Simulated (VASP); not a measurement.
Level of theory: PBE GGA, VASP's PBE PAW potentials (set 64) (plane waves; VASP).

A VASP calculation is set up with these files.

KPOINTS:
```
Automatic mesh
0
Gamma
6 6 1
0 0 0
```

**INCAR**
```
# general
SYSTEM   =  Ru16O
PREC     =  Normal
ENCUT    =  400
LREAL    =  F   # projection in real space or not
LASPH    =  T   # aspherical one-centre terms

# electronic loop
EDIFF    =  1E-5
NELM     =  100   # most electronic steps
NELMIN   =  4
ALGO     =  Normal
LMAXMIX  =  4

# smearing
ISMEAR   =  1
SIGMA    =  0.1

# functional
GGA      =  PE   # PBE

# ions
IBRION   =  2   # conjugate gradients
NSW      =  50   # most ionic steps
ISIF     =  2   # forces and stress, cell fixed
EDIFFG   =  -0.03   # ionic stop

# output
LWAVE    =  T
LCHARG   =  F

# other
LDIPOL   =  T
IDIPOL   =  3
DIPOL    =  0.5 0.5 0.5
```

### POSCAR
```
Ru16O
1
    5.4320204539     0.0000000000     0.0000000000
    2.7160102269     4.7042680191     0.0000000000
    0.0000000000     0.0000000000    20.4066461649
Ru O
16 1
Direct
 -0.1666670000   0.3333330000   0.3428010000
  0.3333330000   0.3333330000   0.3428010000
 -0.1666670000   0.8333330000   0.3428010000
  0.3333330000   0.8333330000   0.3428010000
  0.0000000000   0.0000000000   0.4476000000
  0.5000000000   0.0000000000   0.4476000000
  0.0000000000   0.5000000000   0.4476000000
  0.5000000000   0.5000000000   0.4476000000
 -0.1666670000   0.3333330000   0.5524000000
  0.3333330000   0.3333330000   0.5524000000
 -0.1666670000   0.8333330000   0.5524000000
  0.3333330000   0.8333330000   0.5524000000
  0.0000000000   0.0000000000   0.6571990000
  0.5000000000   0.0000000000   0.6571990000
  0.0000000000   0.5000000000   0.6571990000
  0.5000000000   0.5000000000   0.6571990000
  0.0000000000   0.0000000000   0.7610190000
```

POTCAR, in this order: Ru O (PBE.64 set). Program: vasp_std.

Output of the run:

**OUTCAR**
```
 ion  position               nearest neighbor table
   1  0.833  0.333  0.343-   8 2.65   5 2.65   7 2.65   2 2.72   2 2.72   3 2.72   3 2.72   4 2.72
                             4 2.72
   2  0.333  0.333  0.343-   7 2.65   6 2.65   8 2.65   1 2.72   1 2.72   4 2.72   4 2.72   3 2.72
                             3 2.72
   3  0.833  0.833  0.343-   6 2.65   7 2.65   5 2.65   4 2.72   4 2.72   1 2.72   1 2.72   2 2.72
                             2 2.72
   4  0.333  0.833  0.343-   5 2.65   8 2.65   6 2.65   3 2.72   3 2.72   2 2.72   2 2.72   1 2.72
                             1 2.72
   5  0.000  0.000  0.448-   4 2.65   1 2.65   3 2.65  12 2.65   9 2.65  11 2.65   6 2.72   6 2.72
                             7 2.72   7 2.72   8 2.72   8 2.72
   6  0.500  0.000  0.448-   3 2.65   2 2.65   4 2.65  11 2.65  10 2.65  12 2.65   5 2.72   5 2.72
                             8 2.72   8 2.72   7 2.72   7 2.72
   7  0.000  0.500  0.448-   2 2.65   3 2.65   1 2.65  10 2.65  11 2.65   9 2.65   8 2.72   8 2.72
                             5 2.72   5 2.72   6 2.72   6 2.72
   8  0.500  0.500  0.448-   1 2.65   4 2.65   2 2.65   9 2.65  12 2.65  10 2.65   7 2.72   7 2.72
                             6 2.72   6 2.72   5 2.72   5 2.72
   9  0.833  0.333  0.552-  16 2.65  13 2.65  15 2.65   8 2.65   5 2.65   7 2.65  10 2.72  10 2.72
                            11 2.72  11 2.72  12 2.72  12 2.72
  10  0.333  0.333  0.552-  15 2.65  14 2.65  16 2.65   7 2.65   6 2.65   8 2.65   9 2.72   9 2.72
                            12 2.72  12 2.72  11 2.72  11 2.72
  11  0.833  0.833  0.552-  14 2.65  15 2.65  13 2.65   6 2.65   7 2.65   5 2.65  12 2.72  12 2.72
                             9 2.72   9 2.72  10 2.72  10 2.72
  12  0.333  0.833  0.552-  13 2.65  16 2.65  14 2.65   5 2.65   8 2.65   6 2.65  11 2.72  11 2.72
                            10 2.72  10 2.72   9 2.72   9 2.72
  13  0.000  0.000  0.657-  17 2.12  12 2.65   9 2.65  11 2.65  14 2.72  14 2.72  15 2.72  15 2.72
                            16 2.72  16 2.72
  14  0.500  0.000  0.657-  11 2.65  10 2.65  12 2.65  13 2.72  13 2.72  16 2.72  16 2.72  15 2.72
                            15 2.72
  15  0.000  0.500  0.657-  10 2.65  11 2.65   9 2.65  16 2.72  16 2.72  13 2.72  13 2.72  14 2.72
                            14 2.72
  16  0.500  0.500  0.657-   9 2.65  12 2.65  10 2.65  15 2.72  15 2.72  14 2.72  14 2.72  13 2.72
                            13 2.72
  17  0.000  0.000  0.761-  13 2.12
  LATTYP: Found a hexagonal cell.
 ALAT       =     5.4320207242
 C/A-ratio  =     3.7567320158
 Subroutine PRICEL returns:
 Original cell was already a primitive cell.
 Subroutine GETGRP returns: Found  6 space group operations
...
```

File OSZICAR:
```
...
DAV:   8    -0.146054659468E+03    0.53587E-05   -0.20285E-05   760   0.236E-02
  10 F= -.14605466E+03 E0= -.14605779E+03  d E =-.745041E-02
       N       E                     dE             d eps       ncg     rms          rms(c)
DAV:   1    -0.146054805828E+03   -0.14100E-03   -0.35696E-01  1120   0.210E+00    0.241E-01
DAV:   2    -0.146056056422E+03   -0.12506E-02   -0.11389E-02  1408   0.410E-01    0.310E-01
DAV:   3    -0.146055705600E+03    0.35082E-03   -0.37003E-03  1624   0.286E-01    0.211E-01
DAV:   4    -0.146058139948E+03   -0.24343E-02   -0.16807E-02  2000   0.513E-01    0.450E-01
DAV:   5    -0.146055737479E+03    0.24025E-02   -0.95347E-03  1912   0.386E-01    0.143E-01
DAV:   6    -0.146055867508E+03   -0.13003E-03   -0.45152E-03  1712   0.286E-01    0.160E-01
DAV:   7    -0.146055482793E+03    0.38471E-03   -0.19154E-03  1712   0.190E-01    0.394E-02
DAV:   8    -0.146055469452E+03    0.13341E-04   -0.19096E-04  1656   0.562E-02    0.155E-02
DAV:   9    -0.146055467742E+03    0.17101E-05   -0.15028E-05   792   0.203E-02
  11 F= -.14605547E+03 E0= -.14605857E+03  d E =-.808274E-03
       N       E                     dE             d eps       ncg     rms          rms(c)
DAV:   1    -0.146055469454E+03   -0.19809E-08   -0.38984E-05  1136   0.232E-02    0.994E-03
DAV:   2    -0.146055571549E+03   -0.10209E-03   -0.44797E-04  1424   0.868E-02    0.801E-02
DAV:   3    -0.146055473014E+03    0.98535E-04   -0.50185E-04  1416   0.906E-02    0.182E-02
DAV:   4    -0.146055469168E+03    0.38455E-05   -0.20999E-05   904   0.204E-02
  12 F= -.14605547E+03 E0= -.14605858E+03  d E =-.809700E-03
       N       E                     dE             d eps       ncg     rms          rms(c)
DAV:   1    -0.146055897717E+03   -0.42470E-03   -0.13260E-01  1120   0.108E+00    0.153E-01
DAV:   2    -0.146061790661E+03   -0.58929E-02   -0.26386E-02  2032   0.656E-01    0.631E-01
DAV:   3    -0.146056231053E+03    0.55596E-02   -0.23583E-02  1784   0.625E-01    0.207E-01
DAV:   4    -0.146056094625E+03    0.13643E-03   -0.26621E-03  1696   0.196E-01    0.127E-01
DAV:   5    -0.146056184683E+03   -0.90058E-04   -0.14718E-03  1528   0.158E-01    0.107E-01
DAV:   6    -0.146056035373E+03    0.14931E-03   -0.98783E-04  1664   0.145E-01    0.478E-02
DAV:   7    -0.146056023618E+03    0.11754E-04   -0.31722E-04  1736   0.764E-02    0.297E-02
DAV:   8    -0.146056013865E+03    0.97532E-05   -0.62431E-05  1288   0.373E-02
  13 F= -.14605601E+03 E0= -.14605903E+03  d E =-.544697E-03
       N       E                     dE             d eps       ncg     rms          rms(c)
DAV:   1    -0.146056047367E+03   -0.23749E-04   -0.23604E-02  1120   0.456E-01    0.648E-02
DAV:   2    -0.146056824392E+03   -0.77702E-03   -0.36428E-03  2032   0.242E-01    0.235E-01
DAV:   3    -0.146056131662E+03    0.69273E-03   -0.35908E-03  1728   0.242E-01    0.935E-02
DAV:   4    -0.146056090490E+03    0.41173E-04   -0.64798E-04  1768   0.982E-02    0.560E-02
DAV:   5    -0.146056103219E+03   -0.12729E-04   -0.23667E-04  1568   0.641E-02    0.465E-02
DAV:   6    -0.146056076411E+03    0.26808E-04   -0.15439E-04  1640   0.557E-02    0.192E-02
DAV:   7    -0.146056075749E+03    0.66258E-06   -0.50623E-05  1288   0.301E-02
  14 F= -.14605608E+03 E0= -.14605905E+03  d E =-.606580E-03
       N       E                     dE             d eps       ncg     rms          rms(c)
DAV:   1    -0.146056307888E+03   -0.23148E-03   -0.58051E-02  1120   0.801E-01    0.615E-02
DAV:   2    -0.146057062060E+03   -0.75417E-03   -0.40647E-03  1648   0.256E-01    0.207E-01
DAV:   3    -0.146056595344E+03    0.46672E-03   -0.52292E-03  1736   0.295E-01    0.121E-01
DAV:   4    -0.146056411566E+03    0.18378E-03   -0.98680E-04  1704   0.123E-01    0.341E-02
DAV:   5    -0.146056411114E+03    0.45215E-06   -0.15561E-04  1520   0.513E-02    0.286E-02
DAV:   6    -0.146056403799E+03    0.73154E-05   -0.61398E-05  1320   0.391E-02
  15 F= -.14605640E+03 E0= -.14605933E+03  d E =-.328050E-03
       N       E                     dE             d eps       ncg     rms          rms(c)
DAV:   1    -0.146056151102E+03    0.26001E-03   -0.52280E-01  1120   0.241E+00    0.186E-01
DAV:   2    -0.146063848486E+03   -0.76974E-02   -0.40700E-02  1616   0.814E-01    0.655E-01
DAV:   3    -0.146058398230E+03    0.54503E-02   -0.48427E-02  1736   0.907E-01    0.333E-01
DAV:   4    -0.146057065250E+03    0.13330E-02   -0.77167E-03  1672   0.345E-01    0.106E-01
DAV:   5    -0.146057036945E+03    0.28304E-04   -0.13513E-03  1544   0.152E-01    0.849E-02
DAV:   6    -0.146056978680E+03    0.58265E-04   -0.62819E-04  1648   0.119E-01    0.552E-02
DAV:   7    -0.146056992220E+03   -0.13540E-04   -0.56325E-04  1656   0.975E-02    0.577E-02
DAV:   8    -0.146056954920E+03    0.37301E-04   -0.20243E-04  1656   0.645E-02    0.208E-02
DAV:   9    -0.146056952767E+03    0.21527E-05   -0.27446E-05   944   0.261E-02
  16 F= -.14605695E+03 E0= -.14605972E+03  d E =-.877018E-03
       N       E                     dE             d eps       ncg     rms          rms(c)
DAV:   1    -0.146056935791E+03    0.19129E-04   -0.28080E-02  1120   0.558E-01    0.438E-02
DAV:   2    -0.146057164347E+03   -0.22856E-03   -0.14150E-03  1584   0.149E-01    0.110E-01
DAV:   3    -0.146057116358E+03    0.47988E-04   -0.20559E-03  1736   0.184E-01    0.953E-02
DAV:   4    -0.146056989537E+03    0.12682E-03   -0.63237E-04  1720   0.101E-01    0.250E-02
DAV:   5    -0.146056987273E+03    0.22639E-05   -0.73758E-05  1416   0.367E-02
  17 F= -.14605699E+03 E0= -.14605971E+03  d E =-.911525E-03
       N       E                     dE             d eps       ncg     rms          rms(c)
DAV:   1    -0.146056800008E+03    0.18953E-03   -0.18293E-01  1120   0.155E+00    0.135E-01
DAV:   2    -0.146057469049E+03   -0.66904E-03   -0.56053E-03  1376   0.264E-01    0.162E-01
DAV:   3    -0.146057818413E+03   -0.34936E-03   -0.61996E-03  1936   0.325E-01    0.239E-01
DAV:   4    -0.146057272347E+03    0.54607E-03   -0.14705E-03  1880   0.162E-01    0.115E-01
DAV:   5    -0.146057361758E+03   -0.89411E-04   -0.12403E-03  1688   0.149E-01    0.123E-01
DAV:   6    -0.146057294841E+03    0.66917E-04   -0.13001E-03  1752   0.160E-01    0.814E-02
DAV:   7    -0.146057191066E+03    0.10378E-03   -0.56417E-04  1656   0.102E-01    0.234E-02
DAV:   8    -0.146057185853E+03    0.52131E-05   -0.34531E-05  1056   0.265E-02
  18 F= -.14605719E+03 E0= -.14605984E+03  d E =-.198579E-03
       N       E                     dE             d eps       ncg     rms          rms(c)
DAV:   1    -0.146057185698E+03    0.53672E-05   -0.53219E-04  1120   0.834E-02    0.824E-03
DAV:   2    -0.146057187583E+03   -0.18842E-05   -0.16633E-05   864   0.156E-02    0.104E-02
DAV:   3    -0.146057188352E+03   -0.76963E-06   -0.13294E-05   736   0.174E-02    0.103E-02
DAV:   4    -0.146057187289E+03    0.10636E-05   -0.79409E-06   672   0.143E-02
  19 F= -.14605719E+03 E0= -.14605984E+03  d E =-.200015E-03
       N       E                     dE             d eps       ncg     rms          rms(c)
DAV:   1    -0.146057211696E+03   -0.23343E-04   -0.11088E-01  1120   0.105E+00    0.112E-01
DAV:   2    -0.146060674281E+03   -0.34626E-02   -0.16117E-02  1944   0.516E-01    0.475E-01
DAV:   3    -0.146057604363E+03    0.30699E-02   -0.16723E-02  1808   0.523E-01    0.171E-01
DAV:   4    -0.146057377865E+03    0.22650E-03   -0.24525E-03  1720   0.191E-01    0.730E-02
DAV:   5    -0.146057424616E+03   -0.46751E-04   -0.79410E-04  1600   0.120E-01    0.691E-02
DAV:   6    -0.146057370343E+03    0.54273E-04   -0.54944E-04  1680   0.110E-01    0.437E-02
DAV:   7    -0.146057349458E+03    0.20885E-04   -0.21795E-04  1712   0.638E-02    0.235E-02
DAV:   8    -0.146057346076E+03    0.33818E-05   -0.31119E-05   920   0.274E-02
  20 F= -.14605735E+03 E0= -.14605985E+03  d E =-.158788E-03
```

OUTCAR:
```
------------------------ aborting loop because EDIFF is reached ----------------------------------------
  FORCE on cell =-STRESS in cart. coord.  units (eV):
  Direction    XX          YY          ZZ          XY          YZ          ZX
  --------------------------------------------------------------------------------------
  Total      -10.6624840    -10.6624854     -0.6165938      0.0000000      0.0000000      0.0000000
  in kB      -32.7599995    -32.7600039     -1.8944566      0.0000000      0.0000000      0.0000000
  external PRESSURE =     -22.4714867 kB  Pullay stress =       0.0000000 kB
  volume of cell :      521.46
      direct lattice vectors                 reciprocal lattice vectors
     5.432020454  0.000000000  0.000000000     0.184093563 -0.106286461  0.000000000
     2.716010227  4.704268019  0.000000000     0.000000000  0.212572922  0.000000000
     0.000000000  0.000000000 20.406646165     0.000000000  0.000000000  0.049003643
 POSITION                                       TOTAL-FORCE (eV/Angst)
 -----------------------------------------------------------------------------------
      5.43202      1.56351      7.06515         0.000000     -0.000448      0.000983
      2.71601      1.56809      7.09007        -0.000000      0.000000     -0.004503
      6.79399      3.92251      7.06515         0.000388      0.000224      0.000983
      4.07005      3.92251      7.06515        -0.000388      0.000224      0.000983
      0.00000      0.00000      9.13823        -0.000000      0.000000     -0.009880
      5.43202      4.69590      9.14337         0.000000     -0.000445     -0.009052
      6.78278      2.35632      9.14337        -0.000385      0.000222     -0.009052
      4.08126      2.35632      9.14337         0.000385      0.000222     -0.009052
      5.43202      1.53919     11.28419        -0.000000      0.006142      0.010823
      2.71601      1.56809     11.26290         0.000000      0.000000      0.019609
      6.81505      3.93467     11.28419        -0.005319     -0.003071      0.010823
      4.04898      3.93467     11.28419         0.005319     -0.003071      0.010823
      0.00000      0.00000     13.54765         0.000000      0.000000     -0.004497
      5.43202      4.69088     13.32918         0.000000     -0.007678     -0.001108
      6.77843      2.35883     13.32918        -0.006649      0.003839     -0.001108
      4.08561      2.35883     13.32918         0.006649      0.003839     -0.001108
      0.00000      0.00000     15.27848         0.000000      0.000000     -0.005669
 -----------------------------------------------------------------------------------
    total drift:                                0.001327      0.000766      0.007361
  FREE ENERGIE OF THE ION-ELECTRON SYSTEM (eV)
  ---------------------------------------------------
  free  energy   TOTEN  =      -146.0573460764 eV

  energy  without entropy=     -146.0648632782  energy(sigma->0) =     -146.05985181

 reached required accuracy - stopping structural energy minimisation
```
(Selected blocks of OUTCAR.)

### CONTCAR
```
Ru16O
   1.00000000000000
     5.4320204538999999    0.0000000000000000    0.0000000000000000
     2.7160102268999999    4.7042680190999997    0.0000000000000000
     0.0000000000000000    0.0000000000000000   20.4066461648999997
  Ru              O
    16     1
Direct
     0.8338193120865166    0.3323603758269760    0.3462182164010562
     0.3333330000000032    0.3333330000000032    0.3474390636334715
     0.8338193120865166    0.8338193120865166    0.3462182164010562
     0.3323603758269760    0.8338193120865166    0.3462182164010562
     0.0000000000000000    0.0000000000000000    0.4478065400406306
     0.5008895243997883    0.9982209512004233    0.4480585062448637
     0.9982209512004233    0.5008895243997883    0.4480585062448637
     0.5008895243997883    0.5008895243997883    0.4480585062448637
     0.8364047804493783    0.3271894391012527    0.5529663757367959
     0.3333330000000032    0.3333330000000032    0.5519232559799799
     0.8364047804493783    0.8364047804493783    0.5529663757367959
     0.3271894391012527    0.8364047804493783    0.5529663757367959
     0.0000000000000000    0.0000000000000000    0.6638843950833733
     0.5014228236786455    0.9971543526427096    0.6531784408634695
     0.9971543526427096    0.5014228236786455    0.6531784408634695
     0.5014228236786455    0.5014228236786455    0.6531784408634695
     0.0000000000000000    0.0000000000000000    0.7487011275239864
```

OUTCAR:
```
 val. band max:        2.2604445831   @ k =   0.1667   0.0000   0.0000

 cond. band min:       2.3145772341   @ k =   0.5000   0.1667   0.0000


 Fermi energy:         2.2930550556

 k-point     1 :       0.0000    0.0000    0.0000
  band No.  band energies     occupation
      1     -16.0012      2.00000
      2      -5.2216      2.00000
      3      -4.0279      2.00000
      4      -3.8185      2.00000
      5      -3.8044      2.00000
      6      -3.8044      2.00000
      7      -3.7539      2.00000
      8      -3.7539      2.00000
      9      -3.7317      2.00000
     10      -3.7038      2.00000
     11      -3.6176      2.00000
     12      -3.5849      2.00000
     13      -3.5849      2.00000
     14      -3.3896      2.00000
     15      -2.9161      2.00000
     16      -2.9160      2.00000
     17      -2.8960      2.00000
     18      -2.7414      2.00000
     19      -2.6877      2.00000
     20      -2.6877      2.00000
     21      -2.3139      2.00000
     22      -2.2578      2.00000
     23      -2.2578      2.00000
     24      -1.8402      2.00000
     25      -1.8338      2.00000
     26      -1.8337      2.00000
     27      -1.4395      2.00000
     28      -1.1599      2.00000
     29      -1.1599      2.00000
     30      -0.6005      2.00000
     31      -0.6005      2.00000
     32      -0.5155      2.00000
     33      -0.4809      2.00000
     34      -0.4809      2.00000
     35      -0.4252      2.00000
     36      -0.4252      2.00000
     37      -0.2100      2.00000
     38      -0.1700      2.00000
     39       0.0328      2.00000
     40       0.0328      2.00000
     41       0.0633      2.00000
     42       0.1605      2.00000
     43       0.1605      2.00000
     44       0.2860      2.00000
     45       0.2860      2.00000
     46       0.6421      2.00000
     47       0.7242      2.00000
     48       0.7617      2.00000
     49       0.7617      2.00000
     50       1.0410      2.00000
     51       1.0813      2.00000
...
```

At this cut-off the stress carries a Pulay error, which pulls relaxed volumes low.

The cell is a thin slab with vacuum, built from Ru (hcp): (001) face, O adsorbed.
